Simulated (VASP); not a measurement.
All values below come from PBE GGA, VASP's PBE PAW potentials (set 64) (plane waves; VASP).

VASP ran on this input.

**INCAR**
```
# general
SYSTEM  = ZrC(100) slab
PREC    = Normal
ENCUT   = 450   # plane-wave cut-off (eV)
LREAL   = .FALSE.   # projection in real space or not
LASPH   = .TRUE.

# electronic loop
EDIFF   = 1E-6   # SCF stop (eV)
NELM    = 100   # most electronic steps
NELMIN  = 4
ALGO    = Normal
LMAXMIX = 4

# smearing
ISMEAR  = 1
SIGMA   = 0.1   # width (eV)

# functional
GGA     = PE   # PBE

# output
LWAVE   = .FALSE.
LCHARG  = .FALSE.
LORBIT  = 11   # lm-projected
LVHAR   = .TRUE.

# other
LDIPOL  = .TRUE.
IDIPOL  = 3
DIPOL   = 0.5 0.5 0.5
```

### POSCAR
```
ZrC(100) slab
1
    3.3310883571     0.0000000000     0.0000000000
    0.0000000000     3.3310883571     0.0000000000
    0.0000000000     0.0000000000    29.1673024184
Zr C
6 6
Direct
  1.0000000000   0.5000000000   0.3013318558
  0.5000000000   1.0000000000   0.3796480645
  0.0000000000   0.5000000000   0.4597584285
  0.5000000000   0.0000000000   0.5402415715
  1.0000000000   0.5000000000   0.6203519355
  0.5000000000   0.0000000000   0.6986681442
  0.0000000000   0.5000000000   0.3782731379
  0.5000000000   1.0000000000   0.2986581293
  0.0000000000   0.5000000000   0.5407426030
  0.5000000000   1.0000000000   0.4592573970
  0.0000000000   0.5000000000   0.7013418707
  0.5000000000   0.0000000000   0.6217268621
```

KPOINTS:
```
Regular mesh
0
gamma
  8 8 1
```

POTCAR, in this order: Zr_sv C (PBE.64 set). Program: vasp_std. Read from the step before: WAVECAR.

Problem. What does the run give for the energy per atom (σ→0), band gap (on the k-mesh)?

Solution. 
The energy per atom (σ→0) is -921.4 kJ/mol of atoms and the band gap (on the k-mesh) comes out as none (metal, semimetal or under 0.01 eV).

### OSZICAR
```
       N       E                     dE             d eps       ncg     rms          rms(c)
DAV:   1    -0.114590474765E+03   -0.11459E+03   -0.11354E-04  2441   0.843E-02    0.190E-02
DAV:   2    -0.114590496273E+03   -0.21508E-04   -0.37588E-04  2521   0.169E-01    0.258E-02
DAV:   3    -0.114590430566E+03    0.65707E-04   -0.10602E-04  2374   0.929E-02    0.288E-03
DAV:   4    -0.114590431461E+03   -0.89527E-06   -0.10618E-05  1772   0.976E-03    0.186E-03
DAV:   5    -0.114590431448E+03    0.13360E-07   -0.40026E-07  1266   0.295E-03
   1 F= -.11459043E+03 E0= -.11458962E+03  d E =-.243247E-02
```

The cell is a thin slab with vacuum, built from ZrC (rock salt): (100) face.
